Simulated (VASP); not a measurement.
Method: PBE GGA, VASP's PBE PAW potentials (set 64) (plane waves; VASP 6.6.1).

The input files of a VASP run:

INCAR:
```
! general
SYSTEM = Li2S
PREC   = Accurate
ENCUT  = 520   ! plane-wave cut-off (eV)
LREAL  = .False.
LASPH  = .True.
ICHARG = 11   ! fixed density

! electronic loop
EDIFF  = 1E-7   ! SCF stop (eV)
NELM   = 100   ! most electronic steps
ALGO   = Normal   ! blocked Davidson

! smearing
ISMEAR = 0   ! Gaussian
SIGMA  = 0.05   ! width (eV)

! functional
GGA    = PE   ! PBE

! output
LWAVE  = .False.
LCHARG = .False.
LORBIT = 11   ! lm-projected
```

**KPOINTS**
```
k-points along high-symmetry lines
15
Line-mode
Reciprocal
  0.000000   0.000000   0.000000 ! GAMMA
  0.500000   0.000000   0.500000 ! X

  0.500000   0.000000   0.500000 ! X
  0.625000   0.250000   0.625000 ! U

  0.375000   0.375000   0.750000 ! K
  0.000000   0.000000   0.000000 ! GAMMA

  0.000000   0.000000   0.000000 ! GAMMA
  0.500000   0.500000   0.500000 ! L

  0.500000   0.500000   0.500000 ! L
  0.500000   0.250000   0.750000 ! W

  0.500000   0.250000   0.750000 ! W
  0.500000   0.000000   0.500000 ! X
```

**POSCAR**
```
Li2S
1
    0.0000000000     2.8521864848     2.8521864848
    2.8521864848    -0.0000000000     2.8521864848
    2.8521864848     2.8521864848     0.0000000000
Li S
2 1
Direct
  0.2500000000   0.2500000000   0.2500000000
  0.7500000000   0.7500000000   0.7500000000
  0.0000000000   0.0000000000   0.0000000000
```

POTCAR, in this order: Li_sv S (PBE.64 set). Program: vasp_std. Read from the step before: CHGCAR.

Output

File OUTCAR:
```
 ion  position               nearest neighbor table
   1  0.250  0.250  0.250-   3 2.47   3 2.47   3 2.47   3 2.47
   2  0.750  0.750  0.750-   3 2.47   3 2.47   3 2.47   3 2.47
   3  0.000  0.000  0.000-   2 2.47   2 2.47   2 2.47   1 2.47   1 2.47   1 2.47   2 2.47   1 2.47
  LATTYP: Found a face centered cubic cell.
 ALAT       =     5.7043729696
 Subroutine PRICEL returns:
 Original cell was already a primitive cell.
 Subroutine GETGRP returns: Found 48 space group operations
The static configuration has the point symmetry O_h .
The dynamic configuration has the point symmetry O_h .
 Subroutine INISYM returns: Found 48 space group operations
   k-points           NKPTS =     90   k-points in BZ     NKDIM =     90   number of bands    NBANDS=     10
   number of dos      NEDOS =    301   number of ions     NIONS =      3
   total plane-waves  NPLWV =  27000
   dimension x,y,z NGX =    30 NGY =   30 NGZ =   30
   dimension x,y,z NGXF=    60 NGYF=   60 NGZF=   60
   ions per type =               2   1
   PREC   = accura    normal or accurate (medium, high low for compatibility)
   ISTART =      0    job   : 0-new  1-cont  2-samecut
   ICHARG =     11    charge: 1-file 2-atom 10-const
   ISPIN  =      1    spin polarized calculation?
   LNONCOLLINEAR =      F non collinear calculations
   LSORBIT =      F    spin-orbit coupling
   INIWAV =      1    electr: 0-lowe 1-rand  2-diag
   ENCUT  =  520.0 eV  38.22 Ry    6.18 a.u.   7.50  7.50  7.50*2*pi/ulx,y,z
   NELM   =    100;   NELMIN=  2; NELMDL= -5     # of ELM steps
   EDIFF  = 0.1E-06   stopping-criterion for ELM
   LREAL  =      F    real-space projection
   NLSPLINE    = F    spline interpolate recip. space projectors
   LMAXMIX     =    2 max onsite mixed and CHGCAR
   VOSKOWN=      0    Vosko Wilk Nusair interpolation
   EDIFFG = 0.1E-05   stopping-criterion for IOM
   NSW    =      0    number of steps for IOM
   NBLOCK =      1;   KBLOCK =      1    inner block; outer block
   IBRION =     -1    ionic relax: 0-MD 1-quasi-New 2-CG
   NFREE  =      0    steps in history (QN), initial steepest desc. (CG)
   ISIF   =      2    stress and relaxation
   ISYM   =      2    0-nonsym 1-usesym 2-fastsym
   TEIN   =    0.0    initial temperature
   TEBEG  =    0.0;   TEEND  =   0.0 temperature during run
   SMASS  =  -3.00    Nose mass-parameter (am)
   PSTRESS=    0.0 pullay stress
   NELECT =      12.0000    total number of electrons
   EFERMI =   0.00;   METHOD = LEGACY
   ISMEAR =     0;   SIGMA  =   0.05  broadening in eV -4-tet -1-fermi 0-gaus
   IALGO  =     38    algorithm
   LDIAG  =      T    sub-space diagonalisation (order eigenvalues)
   IMIX   =      4    mixing-type and parameters
     AMIX     =   0.40;   BMIX     =  1.00
     AMIX_MAG =   1.60;   BMIX_MAG =  1.00
     AMIN     =   0.10
   GGA     = PE    functional components
   VOSKOWN =     0    Vosko Wilk Nusair interpolation
   LHFCALC =     F    Hartree Fock is set to
   LHFONE  =     F    Hartree Fock one center treatment
   AEXX    =    0.0000 exact exchange contribution
   IVDW    =     0    specifies the selected vdW correction
   LEPSILON=     F    determine dielectric tensor
   LRPA    =     F    only Hartree local field effects (RPA)
  energy-cutoff  :      520.00
  volume of cell :       46.40
      direct lattice vectors                 reciprocal lattice vectors
     0.000000000  2.852186485  2.852186485    -0.175304105  0.175304105  0.175304105
     2.852186485  0.000000000  2.852186485     0.175304105 -0.175304105  0.175304105
     2.852186485  2.852186485  0.000000000     0.175304105  0.175304105 -0.175304105
 k-point     1 :   0.0000 0.0000 0.0000  plane waves:    1243
 k-point     2 :   0.0357 0.0000 0.0357  plane waves:    1243
 k-point     3 :   0.0714 0.0000 0.0714  plane waves:    1251
 k-point     4 :   0.1071 0.0000 0.1071  plane waves:    1255
 k-point     5 :   0.1429 0.0000 0.1429  plane waves:    1267
 k-point     6 :   0.1786 0.0000 0.1786  plane waves:    1267
 k-point     7 :   0.2143 0.0000 0.2143  plane waves:    1259
 k-point     8 :   0.2500 0.0000 0.2500  plane waves:    1283
 k-point     9 :   0.2857 0.0000 0.2857  plane waves:    1267
...
```

**OSZICAR**
```
       N       E                     dE             d eps       ncg     rms          rms(c)
DAV:   1     0.384514126775E+02    0.38451E+02   -0.57140E+03  1808   0.117E+03
DAV:   2    -0.522095824369E+01   -0.43672E+02   -0.41496E+02  2202   0.193E+02
DAV:   3    -0.111133976691E+02   -0.58924E+01   -0.58209E+01  3244   0.557E+01
DAV:   4    -0.113979175449E+02   -0.28452E+00   -0.28439E+00  2554   0.132E+01
DAV:   5    -0.114049610806E+02   -0.70435E-02   -0.70423E-02  2760   0.185E+00
DAV:   6    -0.114050933376E+02   -0.13226E-03   -0.13226E-03  2656   0.229E-01
DAV:   7    -0.114050974761E+02   -0.41385E-05   -0.41384E-05  2938   0.297E-02
DAV:   8    -0.114050975693E+02   -0.93199E-07   -0.93200E-07  2628   0.368E-03
   1 F= -.11405098E+02 E0= -.11405098E+02  d E =-.255431E-26
```

File OUTCAR:
```
 val. band max:        1.4441354265   @ k =   0.0000   0.0000   0.0000

 cond. band min:       4.8347375178   @ k =   0.5000   0.0000   0.5000



 k-point     1 :       0.0000    0.0000    0.0000
  band No.  band energies     occupation
      1     -42.7421      2.00000
      2     -42.7000      2.00000
      3      -9.5698      2.00000
      4       1.4441      2.00000
      5       1.4441      2.00000
      6       1.4441      2.00000
      7       5.7031      0.00000
      8       7.6719      0.00000
      9       7.6719      0.00000
     10       7.6719      0.00000

 k-point     2 :       0.0357    0.0000    0.0357
  band No.  band energies     occupation
      1     -42.7419      2.00000
      2     -42.7002      2.00000
      3      -9.5634      2.00000
      4       1.3965      2.00000
      5       1.4199      2.00000
      6       1.4199      2.00000
      7       5.7615      0.00000
      8       7.6821      0.00000
      9       7.7148      0.00000
     10       7.7149      0.00000

 k-point     3 :       0.0714    0.0000    0.0714
  band No.  band energies     occupation
      1     -42.7414      2.00000
      2     -42.7007      2.00000
      3      -9.5447      2.00000
      4       1.2636      2.00000
      5       1.3500      2.00000
      6       1.3500      2.00000
      7       5.9207      0.00000
      8       7.7121      0.00000
      9       7.8409      0.00000
     10       7.8409      0.00000

 k-point     4 :       0.1071    0.0000    0.1071
  band No.  band energies     occupation
      1     -42.7405      2.00000
      2     -42.7015      2.00000
      3      -9.5143      2.00000
      4       1.0691      2.00000
      5       1.2419      2.00000
      6       1.2419      2.00000
      7       6.1368      0.00000
      8       7.7609      0.00000
      9       8.0424      0.00000
     10       8.0425      0.00000

 k-point     5 :       0.1429    0.0000    0.1429
  band No.  band energies     occupation
...
```

The density is held fixed in this step, so its total energy and stress have no physical meaning.

The compound is Li2S in the antifluorite structure. It was relaxed first.
